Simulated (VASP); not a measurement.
# BaAgB (BaAgB in the AlB2 type) (P-6m2) in VASP: a series of runs

BaAgB (BaAgB in the AlB2 type) is run at these levels: PBE; tasks: single point, relaxation of cell and atoms.

Everything below comes from runs of VASP 6.6.1. Logs are shortened: lines on timing, memory, paths and dates and some standing lists are left out, and cuts for length are marked.

## Step 1: The cell of the first run

Symmetry: P-6m2, No. 187, hexagonal system. Conventional cell: a = 4.035 Å, b = 4.035 Å, c = 4.930 Å, α = 90.00°, β = 90.00°, γ = 120.00°. Ba (site symmetry -6m2) has 6 B at 3.39 Å and 6 Ag at 3.39 Å and 6 Ba at 4.04 Å within 4.5 Å. B (site symmetry -6m2) has 3 Ag at 2.33 Å within 3.1 Å. Ag (site symmetry -6m2) has 3 B at 2.33 Å within 3.1 Å.

## Step 2: Single point, PBE

INCAR

```
PREC = Accurate
ENCUT = 520
EDIFF = 1E-6
ISMEAR = 0
SIGMA = 0.1
LREAL = F
LASPH = T
NELM = 60
ALGO = Fast
ISIF = 2
LWAVE = F
LCHARG = T
GGA = PE
LELF = T
LVHAR = T
NBANDS = 19
```

KPOINTS

```
Automatic mesh
0
Gamma
  9 9 6
```

POSCAR

```
BaAgB
1.0
    4.0351116293      0.0000000000      0.0000000000
   -2.0175558146      3.4945091781      0.0000000000
    0.0000000000      0.0000000000      4.9296079713
Ba B Ag
1 1 1
Direct
    0.0000000000      0.0000000000      0.0000000000
    0.3333333333      0.6666666667      0.5000000000
    0.6666666667      0.3333333333      0.5000000000
```

Potentials or basis: VASP PAW PBE potentials, release 64 (Ba_sv, B, Ag).

The run is started by

```sh
> cat potpaw_PBE.64/Ba_sv/POTCAR potpaw_PBE.64/B/POTCAR potpaw_PBE.64/Ag/POTCAR > POTCAR
> mpirun -np 1 vasp_std > vasp.out
```

OUTCAR:

```text
PREC = Accurate
   ENCUT = 520
   EDIFF = 1E-6
   ISMEAR = 0
   LREAL = F
   LASPH = T
   NELM = 60
   ISIF = 2
   GGA = PE

 ion  position               nearest neighbor table
   1  0.000  0.000  0.000-   2 3.39   3 3.39   2 3.39   3 3.39   2 3.39   2 3.39   3 3.39   3 3.39
                             3 3.39   3 3.39   2 3.39   2 3.39
   2  0.333  0.667  0.500-   3 2.33   3 2.33   3 2.33   1 3.39   1 3.39   1 3.39   1 3.39   1 3.39
                             1 3.39
   3  0.667  0.333  0.500-   2 2.33   2 2.33   2 2.33   1 3.39   1 3.39   1 3.39   1 3.39   1 3.39
                             1 3.39

  LATTYP: Found a hexagonal cell.
 ALAT       =     4.0351116293
 C/A-ratio  =     1.2216782147

  Lattice vectors:

 A1 = (   4.0351116293,   0.0000000000,   0.0000000000)
 A2 = (  -2.0175558146,   3.4945091781,   0.0000000000)
 A3 = (   0.0000000000,   0.0000000000,   4.9296079713)

Analysis of symmetry for initial positions (statically):
=====================================================================
 Subroutine PRICEL returns:
 Original cell was already a primitive cell.

 Routine SETGRP: Setting up the symmetry group for a
 hexagonal supercell.

 Subroutine GETGRP returns: Found 12 space group operations
 (whereof 12 operations were pure point group operations)
 out of a pool of 24 trial point group operations.

The static configuration has the point symmetry D_3h.

Analysis of symmetry for dynamics (positions and initial velocities):
=====================================================================
 Subroutine PRICEL returns:
 Original cell was already a primitive cell.

 Routine SETGRP: Setting up the symmetry group for a
 hexagonal supercell.

 Subroutine GETGRP returns: Found 12 space group operations
 (whereof 12 operations were pure point group operations)
 out of a pool of 24 trial point group operations.

The dynamic configuration has the point symmetry D_3h.

 Subroutine INISYM returns: Found 12 space group operations
 (whereof 12 operations are pure point group operations),
 and found     1 'primitive' translations

----------------------------------------------------------------------------------------

                                     Primitive cell

  volume of cell :      69.5111

  direct lattice vectors                    reciprocal lattice vectors
     4.035111629  0.000000000  0.000000000     0.247824618  0.143081610  0.000000000
    -2.017555815  3.494509178  0.000000000     0.000000000  0.286163220  0.000000000
     0.000000000  0.000000000  4.929607971     0.000000000  0.000000000  0.202855887

  length of vectors
     4.035111629  4.035111629  4.929607971     0.286163220  0.286163220  0.202855887

  position of ions in fractional coordinates (direct lattice)
     0.000000000  0.000000000  0.000000000
     0.333333333  0.666666667  0.500000000
     0.666666667  0.333333333  0.500000000

  ion indices of the primitive-cell ions
   primitive index   ion index
                 1           1
                 2           2
                 3           3

----------------------------------------------------------------------------------------

 KPOINTS: Automatic mesh

Automatic generation of k-mesh.
 Grid dimensions read from file:
 generate k-points for:    9    9    6

 Generating k-lattice:

  Cartesian coordinates                     Fractional coordinates (reciprocal lattice)
     0.027536069  0.015897957  0.000000000     0.111111111 -0.000000000  0.000000000
     0.000000000  0.031795913  0.000000000     0.000000000  0.111111111  0.000000000
     0.000000000  0.000000000  0.033809315     0.000000000  0.000000000  0.166666667

  Length of vectors
     0.031795913  0.031795913  0.033809315

  Shift w.r.t. Gamma in fractional coordinates (k-lattice)
     0.000000000  0.000000000  0.000000000

 Subroutine IBZKPT returns following result:
 ===========================================

 Found     48 irreducible k-points:

 Following reciprocal coordinates:
            Coordinates               Weight
  0.000000  0.000000  0.000000      1.000000
  0.111111 -0.000000  0.000000      6.000000
  0.222222  0.000000  0.000000      6.000000
  0.333333 -0.000000  0.000000      6.000000
  0.444444  0.000000  0.000000      6.000000
  0.111111  0.111111  0.000000      6.000000
[... 16 lines left out ...]
  0.333333  0.222222  0.166667     24.000000
  0.333333  0.333333  0.166667      4.000000
 [... further k-points ...]
   k-points           NKPTS =     48   k-points in BZ     NKDIM =     48   number of bands    NBANDS=     19
   number of dos      NEDOS =    301   number of ions     NIONS =      3
   total plane-waves  NPLWV =  36000
   dimension x,y,z NGX =    30 NGY =   30 NGZ =   40
   dimension x,y,z NGXF=    60 NGYF=   60 NGZF=   80
   ions per type =               1   1   1
   NGX,Y,Z   is equivalent  to a cutoff of  12.36, 12.36, 13.49 a.u.
   NGXF,Y,Z  is equivalent  to a cutoff of  24.72, 24.72, 26.98 a.u.
 SYSTEM =  unknown system
   PREC   = accura    normal or accurate (medium, high low for compatibility)
   ISTART =      0    job   : 0-new  1-cont  2-samecut
   ICHARG =      2    charge: 1-file 2-atom 10-const
   ISPIN  =      1    spin polarized calculation?
   LNONCOLLINEAR =      F non collinear calculations
   LSORBIT =      F    spin-orbit coupling
   LASPH  =      T    aspherical Exc in radial PAW
   ENCUT  =  520.0 eV  38.22 Ry    6.18 a.u.   7.50  7.50  9.17*2*pi/ulx,y,z
   NELM   =     60;   NELMIN=  2; NELMDL= -5     # of ELM steps
   EDIFF  = 0.1E-05   stopping-criterion for ELM
   LREAL  =      F    real-space projection
   EDIFFG = 0.1E-04   stopping-criterion for IOM
   NSW    =      0    number of steps for IOM
   IBRION =     -1    ionic relax: 0-MD 1-quasi-New 2-CG
   NFREE  =      0    steps in history (QN), initial steepest desc. (CG)
   ISIF   =      2    stress and relaxation
   ISYM   =      2    0-nonsym 1-usesym 2-fastsym
   POTIM  = 0.5000    time-step for ionic-motion
   TEBEG  =    0.0;   TEEND  =   0.0 temperature during run
   PSTRESS=    0.0 pullay stress
   NELECT =      24.0000    total number of electrons
   NUPDOWN=      -1.0000    fix difference up-down
   EMIN   =  10.00;   EMAX   =-10.00  energy-range for DOS
   EFERMI =   0.00;   METHOD = LEGACY
   ISMEAR =     0;   SIGMA  =   0.10  broadening in eV -4-tet -1-fermi 0-gaus
   EFERMI_NEDOS =   21; number of points for ismear=-14 and -15
   IALGO  =     68    algorithm
   IMIX   =      4    mixing-type and parameters
     AMIX     =   0.40;   BMIX     =  1.00
     AMIX_MAG =   1.60;   BMIX_MAG =  1.00
  volume/ion in A,a.u.               =      23.17       156.36
  Fermi-wavevector in a.u.,A,eV,Ry     =   1.148490  2.170331 17.946482  1.319029
  Thomas-Fermi vector in A             =   2.285165
   LORBIT       =      0    0 simple, 1 ext, 2 COOP (PROOUT), +10 PAW based schemes
   GGA     = PE    functional components
   LHFCALC =     F    Hartree Fock is set to
   AEXX    =    0.0000 exact exchange contribution
   IVDW    =     0    specifies the selected vdW correction
   LEPSILON=     F    determine dielectric tensor
   LRPA    =     F    only Hartree local field effects (RPA)
 non-spin polarized calculation
 RMM-DIIS sequential band-by-band and
 Gauss-broadening in eV      SIGMA  =   0.10
  energy-cutoff  :      520.00
  volume of cell :       69.51
 maximum number of plane-waves:      1892
 NGX is ok and might be reduce to    30
   NGX = 15   NGY = 15   NGZ = 19

 number of electron      24.0000007 magnetization

 Free energy of the ion-electron system (eV)
  ---------------------------------------------------
  ext. energy  EPLUGINS =         0.00000000
  ---------------------------------------------------
  free energy    TOTEN  =        -9.92604245 eV

  energy without entropy =       -9.90979694  energy(sigma->0) =       -9.91791970

 E-fermi :   4.3091     XC(G=0):  -9.8893

 val. band max:        4.3064668731   @ k =   0.2222   0.0000   0.3333
 cond. band min:       4.3109805903   @ k =   0.3333   0.2222   0.0000
 fundamental gap:      0.0045137171
 Fermi energy:         4.3091300027

 k-point     1 :       0.0000    0.0000    0.0000
  band No.  band energies     occupation
      1     -23.5198      2.00000
      2      -8.7113      2.00000
      3      -8.4082      2.00000
      4      -8.4082      2.00000
      5      -3.5010      2.00000
      6      -1.2219      2.00000
[... 11 lines left out ...]
     18       9.4225      0.00000
     19       9.4225      0.00000

 k-point     2 :       0.1111   -0.0000    0.0000
  band No.  band energies     occupation
      1     -23.5080      2.00000
      2      -8.6930      2.00000
      3      -8.5401      2.00000
      4      -8.4338      2.00000
      5      -3.3584      2.00000
      6      -1.2308      2.00000
[... 11 lines left out ...]
     18       9.3591      0.00000
     19       9.5209      0.00000

 k-point     3 :       0.2222    0.0000    0.0000
  band No.  band energies     occupation
      1     -23.4778      2.00000
      2      -8.8503      2.00000
      3      -8.6461      2.00000
      4      -8.4974      2.00000
      5      -3.0050      2.00000
      6      -1.2070      2.00000
[... 11 lines left out ...]
     18       9.2123      0.00000
     19       9.2205      0.00000

 k-point     4 :       0.3333   -0.0000    0.0000
  band No.  band energies     occupation
      1     -23.4430      2.00000
      2      -9.1704      2.00000
      3      -8.5911      2.00000
      4      -8.5679      2.00000
      5      -2.6443      2.00000
      6      -1.0162      2.00000
[... 407 lines left out ...]
     18      10.6351      0.00000
     19      11.3106      0.00000

 k-point    23 :       0.3333    0.2222    0.1667
  band No.  band energies     occupation
      1     -23.4091      2.00000
      2      -9.2333      2.00000
      3      -8.8722      2.00000
      4      -8.5681      2.00000
      5      -2.4043      2.00000
      6      -0.8925      2.00000
[... 11 lines left out ...]
     18      10.6386      0.00000
     19      12.2137      0.00000

 k-point    24 :       0.3333    0.3333    0.1667
  band No.  band energies     occupation
      1     -23.4030      2.00000
      2      -9.0968      2.00000
      3      -9.0840      2.00000
      4      -8.5558      2.00000
      5      -2.3565      2.00000
      6      -0.9108      2.00000
[... 11 lines left out ...]
     18      10.6708      0.00000
     19      12.1790      0.00000

 [... further k-points ...]

------------------------ aborting loop because EDIFF is reached ----------------------------------------

  FORCE on cell =-STRESS in cart. coord.  units (eV):
  Direction    XX          YY          ZZ          XY          YZ          ZX
  --------------------------------------------------------------------------------------
  -------------------------------------------------------------------------------------
  Total        0.1684659      0.1684659      0.2871633      0.0000000     -0.0000000      0.0000000
  in kB        3.8830102      3.8830102      6.6188947      0.0000000     -0.0000000      0.0000000
  external PRESSURE =       4.7949717 kB  Pullay stress =       0.0000000 kB

 VOLUME and BASIS-vectors are now :
 -----------------------------------------------------------------------------
  energy-cutoff  :      520.00
  volume of cell :       69.51
      direct lattice vectors                 reciprocal lattice vectors
     4.035111629  0.000000000  0.000000000     0.247824618  0.143081610  0.000000000
    -2.017555815  3.494509178  0.000000000     0.000000000  0.286163220  0.000000000
     0.000000000  0.000000000  4.929607971     0.000000000  0.000000000  0.202855887

 POSITION                                       TOTAL-FORCE (eV/Angst)
 -----------------------------------------------------------------------------------
      0.00000      0.00000      0.00000        -0.000000      0.000000      0.000000
     -0.00000      2.32967      2.46480         0.000000     -0.000000      0.000000
      2.01756      1.16484      2.46480         0.000000      0.000000      0.000000
 -----------------------------------------------------------------------------------
    total drift:                                0.000000     -0.000000      0.000000

  FREE ENERGIE OF THE ION-ELECTRON SYSTEM (eV)
  ---------------------------------------------------
  free  energy   TOTEN  =        -9.9260424508 eV

  energy  without entropy=       -9.9097969414  energy(sigma->0) =       -9.91791970
```

Run time: 50 s. Hardware: 1 thread of Intel Xeon Platinum 8488C (Sapphire Rapids), shared host; peak memory 0.23 GiB.

Results:

- Free energy: -9.9260 eV
- Pressure: 0.5 GPa
- Band gap on the k mesh: zero (bands 12 and 13 overlap by 2.51 eV)

Levels at points of the mesh, in eV from the Fermi level:
| k point | band 10 | band 11 | band 12 | band 13 | band 14 | band 15 |
| --- | --- | --- | --- | --- | --- | --- |
| (0.00, 0.00, 0.00) | -4.85 | 0.02 | 0.62 | 1.51 | 1.51 | 3.49 |
| (0.00, 0.00, 0.50) | -4.32 | -2.58 | 2.17 | 2.63 | 2.63 | 2.97 |

Caveat: spin-orbit coupling is left out, which moves the levels of the heavy elements.

## Step 3: Relaxation of cell and atoms, PBE

This run uses another cell than the first one, of 29.12 Å³/atom.

INCAR

```
SYSTEM = BaAgB
PREC     = Accurate       ! precision mode
ENCUT    = 600            ! plane-wave cutoff, eV
EDIFF    = 1E-6           ! SCF threshold, eV
ISMEAR   = 0              ! smearing method
SIGMA    = 0.1            ! smearing width, eV
LREAL    = .FALSE.        ! projectors in reciprocal space
LASPH    = .TRUE.         ! aspherical terms in the spheres
NELM     = 60             ! most SCF steps
ALGO     = Normal         ! electronic algorithm
ISIF     = 3              ! what is computed and relaxed
LWAVE    = .FALSE.        ! write WAVECAR
LCHARG   = .FALSE.        ! write CHGCAR
GGA      = PE             ! functional
IBRION   = 2              ! ionic algorithm
NSW      = 100            ! ionic steps
EDIFFG   = -0.005         ! ionic threshold
```

KPOINTS

```
regular mesh
0
G
  9 9 6
  0 0 0
```

POSCAR

```
BaAgB
1.0
    4.5799400000      0.0000000000      0.0000000000
   -2.2899700000      3.9663500000      0.0000000000
    0.0000000000      0.0000000000      4.8089400000
Ba B Ag
1 1 1
Direct
    0.0000000000      0.0000000000      0.0000000000
    0.3333333300      0.6666666700      0.5000000000
    0.6666666700      0.3333333300      0.5000000000
```

Potentials or basis: VASP PAW PBE potentials, release 64 (Ba_sv, B, Ag).

The run is started by

```sh
> cat potpaw_PBE.64/Ba_sv/POTCAR potpaw_PBE.64/B/POTCAR potpaw_PBE.64/Ag/POTCAR > POTCAR
> mpirun -np 1 vasp_std > vasp.out
```

It took 8.3 min on 1 thread of Intel Xeon Platinum 8488C (Sapphire Rapids), shared host; peak memory 0.31 GiB.

The run converged. Its results:

| Property | Result |
| --- | --- |
| Free energy | -9.9290 eV |
| Relaxed volume | 23.38 Å³/atom |
| Relaxed cell | a = 4.039 Å, b = 4.039 Å, c = 4.966 Å, α = 90.00°, β = 90.00°, γ = 120.00° |
| Space group after relaxing (to 0.1 Å) | P-6m2 (No. 187) |
| Energy gained by relaxing | 159.5 meV/atom |
| Ionic steps | 9 |
| Pressure after relaxing | 0.0 GPa |
| Band gap on the k mesh | zero (bands 12 and 13 overlap by 2.44 eV) |

The path:
| step | energy change (eV) | largest force (eV/Å) | pressure (GPa) | volume (Å³) |
| --- | --- | --- | --- | --- |
| 1 | 0.0000 | 0.0000 | -6.33 | 87.36 |
| 2 | -0.3936 | 0.0000 | -1.66 | 73.59 |
| 3 | -0.4109 | 0.0000 | 0.00 | 70.91 |
| 4 | -0.4111 | 0.0000 | 0.20 | 70.61 |
| 5 | -0.4246 | 0.0000 | 0.13 | 70.59 |
| 6 | -0.4620 | 0.0000 | -0.04 | 70.46 |
| 7 | -0.4620 | 0.0000 | 0.26 | 69.76 |
| 8 | -0.4776 | 0.0000 | 0.00 | 70.23 |
| 9 | -0.4786 | 0.0000 | 0.01 | 70.14 |

Final structure:
```
Ba B Ag
1.0
     4.03867    0.00000    0.00000
    -2.01933    3.49759    0.00000
     0.00000    0.00000    4.96565
Ba B Ag
1 1 1
Direct
  0.00000 0.00000 0.00000
  0.33333 0.66667 0.50000
  0.66667 0.33333 0.50000
```

Levels at points of the mesh, in eV from the Fermi level:
```tsv
k point	band 9	band 10	band 11	band 12	band 13	band 14	band 15	band 16
(0.00, 0.00, 0.00)	-4.83	-4.83	-0.01	0.58	1.53	1.53	3.48	4.37
(0.00, 0.00, 0.50)	-4.82	-4.32	-2.58	2.11	2.63	2.63	2.95	2.95
```

Caveat: the volume moved by over 15 % at a fixed basis, so the end points are rough; spin-orbit coupling is left out, which moves the levels of the heavy elements.
